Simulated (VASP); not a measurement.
Calculation: PBEsol GGA, VASP's PBE PAW potentials (set 64) (plane waves; VASP 6.6.1).

The input files of a VASP run:

File KPOINTS:
```
k-points along high-symmetry lines
10
Line-mode
Reciprocal
  0.000000   0.000000   0.000000 ! GAMMA
  0.500000   0.000000   0.000000 ! M

  0.500000   0.000000   0.000000 ! M
  0.333333   0.333333   0.000000 ! K

  0.333333   0.333333   0.000000 ! K
  0.000000   0.000000   0.000000 ! GAMMA

  0.000000   0.000000   0.000000 ! GAMMA
  0.000000   0.000000   0.500000 ! A

  0.000000   0.000000   0.500000 ! A
  0.500000   0.000000   0.500000 ! L

  0.500000   0.000000   0.500000 ! L
  0.333333   0.333333   0.500000 ! H

  0.333333   0.333333   0.500000 ! H
  0.000000   0.000000   0.500000 ! A

  0.500000   0.000000   0.500000 ! L
  0.500000   0.000000   0.000000 ! M

  0.333333   0.333333   0.500000 ! H
  0.333333   0.333333   0.000000 ! K
```

INCAR:
```
! general
SYSTEM =MoSe2
PREC   =Accurate
ENCUT  =400
LREAL  =.False.
LASPH  =.True.
ICHARG =11

! electronic loop
EDIFF  =1E-7
NELM   =100
ALGO   =Normal
LMAXMIX=4

! smearing
ISMEAR =0
SIGMA  =0.05

! functional
GGA    =PS

! output
LWAVE  =.False.
LCHARG =.False.
LORBIT =11
```

**POSCAR**
```
MoSe2
1.0
  3.2671290302   0.0000000000   0.0000000000
 -1.6335645151   2.8294164260   0.0000000000
  0.0000000000   0.0000000000  22.0122403051
Mo Se
2 4
Cart
  1.6335661487   0.9431378655   3.2413636428
 -0.0000016336   1.8862785605  18.7708766623
 -0.0000016336   1.8862785605   4.9066299153
  1.6335661487   0.9431378655  17.1056103898
  1.6335661487   0.9431378655  20.4393021954
 -0.0000016336   1.8862785605   1.5729381097
```

POTCAR, in this order: Mo_sv Se (PBE.64 set). Program: vasp_std. Read from the step before: CHGCAR.

Output of the run:

File OUTCAR:
```
 ion  position               nearest neighbor table
   1  0.667  0.333  0.147-   3 2.52   3 2.52   3 2.52   6 2.52   6 2.52   6 2.52
   2  0.333  0.667  0.853-   4 2.52   4 2.52   4 2.52   5 2.52   5 2.52   5 2.52
   3  0.333  0.667  0.223-   1 2.52   1 2.52   1 2.52
   4  0.667  0.333  0.777-   2 2.52   2 2.52   2 2.52
   5  0.667  0.333  0.929-   2 2.52   2 2.52   2 2.52
   6  0.333  0.667  0.071-   1 2.52   1 2.52   1 2.52
  LATTYP: Found a hexagonal cell.
 ALAT       =     3.2671290302
 C/A-ratio  =     6.7374872867
 Subroutine PRICEL returns:
 Original cell was already a primitive cell.
 Subroutine GETGRP returns: Found 12 space group operations
The static configuration has the point symmetry D_3d.
The dynamic configuration has the point symmetry D_3d.
 Subroutine INISYM returns: Found 12 space group operations
   k-points           NKPTS =     90   k-points in BZ     NKDIM =     90   number of bands    NBANDS=     31
   number of dos      NEDOS =    301   number of ions     NIONS =      6
   total plane-waves  NPLWV =  82944
   dimension x,y,z NGX =    24 NGY =   24 NGZ =  144
   dimension x,y,z NGXF=    48 NGYF=   48 NGZF=  288
   ions per type =               2   4
   PREC   = accura    normal or accurate (medium, high low for compatibility)
   ISTART =      0    job   : 0-new  1-cont  2-samecut
   ICHARG =     11    charge: 1-file 2-atom 10-const
...
```

### OSZICAR
```
       N       E                     dE             d eps       ncg     rms          rms(c)
DAV:   1     0.360452676176E+03    0.36045E+03   -0.25278E+04  7140   0.118E+03
DAV:   2    -0.191329974067E+02   -0.37959E+03   -0.37164E+03  7253   0.310E+02
DAV:   3    -0.416517253415E+02   -0.22519E+02   -0.22205E+02  6876   0.657E+01
DAV:   4    -0.423730907482E+02   -0.72137E+00   -0.71823E+00  7362   0.110E+01
DAV:   5    -0.423920392650E+02   -0.18949E-01   -0.18935E-01  7368   0.166E+00
DAV:   6    -0.423925528834E+02   -0.51362E-03   -0.51337E-03  7547   0.236E-01
DAV:   7    -0.423925647960E+02   -0.11913E-04   -0.11909E-04  7427   0.327E-02
DAV:   8    -0.423925651244E+02   -0.32847E-06   -0.32831E-06  6994   0.474E-03
DAV:   9    -0.423925651357E+02   -0.11309E-07   -0.11286E-07  4944   0.915E-04
   1 F= -.42392565E+02 E0= -.42392565E+02  d E =-.226993E-27
```

OUTCAR:
```
 val. band max:        1.5450429123   @ k =   0.0000   0.0000   0.4444

 cond. band min:       2.7260462941   @ k =   0.1852   0.1852   0.0000



 k-point     1 :       0.0000    0.0000    0.0000
  band No.  band energies     occupation
      1     -59.3171      2.00000
      2     -59.3171      2.00000
      3     -33.5347      2.00000
      4     -33.5346      2.00000
      5     -33.3162      2.00000
      6     -33.3162      2.00000
      7     -33.3161      2.00000
      8     -33.3161      2.00000
      9     -13.0975      2.00000
     10     -12.9479      2.00000
     11     -12.0742      2.00000
     12     -11.8610      2.00000
     13      -4.5401      2.00000
     14      -3.9615      2.00000
     15      -1.1808      2.00000
     16      -0.7763      2.00000
     17      -0.7763      2.00000
     18      -0.7689      2.00000
     19      -0.7689      2.00000
     20      -0.0108      2.00000
     21       0.2423      2.00000
     22       0.2423      2.00000
     23       0.2648      2.00000
     24       0.2648      2.00000
     25       0.8397      2.00000
     26       1.5450      2.00000
     27       4.3232      0.00000
     28       4.3382      0.00000
     29       4.3649      0.00000
     30       4.3862      0.00000
     31       4.5660      0.00000

 k-point     2 :       0.0556    0.0000    0.0000
  band No.  band energies     occupation
      1     -59.3162      2.00000
      2     -59.3162      2.00000
      3     -33.5328      2.00000
      4     -33.5327      2.00000
      5     -33.3250      2.00000
      6     -33.3249      2.00000
      7     -33.3182      2.00000
      8     -33.3181      2.00000
      9     -13.0527      2.00000
     10     -12.9035      2.00000
     11     -12.0484      2.00000
     12     -11.8376      2.00000
     13      -4.4859      2.00000
     14      -3.9073      2.00000
     15      -1.2551      2.00000
     16      -0.8949      2.00000
     17      -0.8850      2.00000
     18      -0.7317      2.00000
...
```

The density is held fixed in this step, so its total energy and stress have no physical meaning. The cell holds a wide vacuum, so values per volume refer to the whole cell.

The cell is a sheet with vacuum, built from a database entry that may be metastable or hypothetical.
